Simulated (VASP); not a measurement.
Calculation: PBEsol GGA, VASP's PBE PAW potentials (set 64) (plane waves; VASP). For the alloy's cell: Run with 520 eV cut-off, 8×8×8 Γ-centred mesh, tetrahedra with Blöchl corrections, potentials Ti_sv N C.

```json
[
 {"end member": "TiC (rock salt)", "E (eV/atom)": "-9.9009", "V (Å³/atom)": "9.90", "gap (eV)": "0.00"},
 {"end member": "TiN (rock salt)", "E (eV/atom)": "-10.3905", "V (Å³/atom)": "9.30", "gap (eV)": "0.00"}
]
```

An ordered cell with a fraction 0.50 of the second end member relaxes to

```yaml
crystal:
  lattice:
    - [4.25335, 0.00000, 0.00000]
    - [0.00000, 4.25335, 0.00000]
    - [0.00000, 0.00000, 4.23337]
  atoms:
    - { symbol: Ti, position: [0.00000, 0.00000, 0.00000] }
    - { symbol: Ti, position: [0.50000, 0.50000, 0.00000] }
    - { symbol: Ti, position: [0.50000, 0.00000, 0.50000] }
    - { symbol: Ti, position: [0.00000, 0.50000, 0.50000] }
    - { symbol: N, position: [0.50000, 0.50000, 0.50000] }
    - { symbol: N, position: [0.00000, 0.00000, 0.50000] }
    - { symbol: C, position: [0.00000, 0.50000, 0.00000] }
    - { symbol: C, position: [0.50000, 0.00000, 0.00000] }
```

Q: Estimate the mixing energy, the deviation from a linear volume and the gap.

A: Its energy is -10.1809 eV/atom, so the mixing energy is -35 meV/atom. The volume of 9.57 Å³/atom lies -0.3 % from the linear mean. The cell is without a gap at this level.
